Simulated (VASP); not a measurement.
## Zr3MoSeS (an interface model): single point with PBEsol+D4

System: Zr3MoSeS (an interface model).

```
Zr S Mo Se
1.0
     3.18543    0.00000    0.00000
    -1.59271    2.75866    0.00000
     0.00000    0.00000   25.19128
Zr S Mo Se
3 1 1 1
Direct
  0.33333 0.66667 0.27787
  0.66667 0.33333 0.37419
  0.33333 0.66667 0.47651
  0.33333 0.66667 0.58064
  0.00000 0.00000 0.64290
  0.33333 0.66667 0.71043
```

```json
{"Program": "VASP 6.6.1", "Task": "single point", "Functional": "PBEsol", "Dispersion": "D4", "Potentials or basis": "VASP PAW PBE potentials, release 64 (Zr_sv, S, Mo_sv, Se)", "Cutoff": "400 eV", "k mesh": "12 × 12 × 1", "Occupations": "methfessel-paxton, width 0.1 eV", "Spin": "no spin polarisation", "Dipole correction": "yes", "Further INCAR settings": "ALGO = Normal; EDIFF = 1e-06; NBANDS = 40; NELMDL = -8"}
```

The largest force is 0.046 eV/Å, the band gap on the k mesh is zero (bands 31 and 32 overlap by 1.21 eV) and the dispersion energy per atom is -0.163 eV.

Forces on the atoms (eV/Å):
```
Zr   0.000  0.000 -0.005
Zr   0.000  0.000  0.001
Zr   0.000  0.000 -0.012
S    0.000  0.000 -0.009
Mo   0.000  0.000 -0.020
Se   0.000  0.000  0.046
```

Levels at points of the mesh, in eV from the Fermi level:
```tsv
k point	band 27	band 28	band 29	band 30	band 31	band 32	band 33	band 34	band 35	band 36
(0.00, 0.00, 0.00)	-2.33	-1.84	0.00	0.83	0.92	0.92	1.03	1.03	1.26	1.27
(0.50, 0.00, 0.00)	-2.14	-1.98	-1.40	-0.84	0.00	1.02	1.03	1.19	1.47	1.68
```

Run time: 4.8 min on 1 thread of Intel Xeon 8481C, with other jobs on the host, peak memory 0.37 GiB.

Caveat: the PAW data sets were made with another functional, which shifts forces and pressure a little.
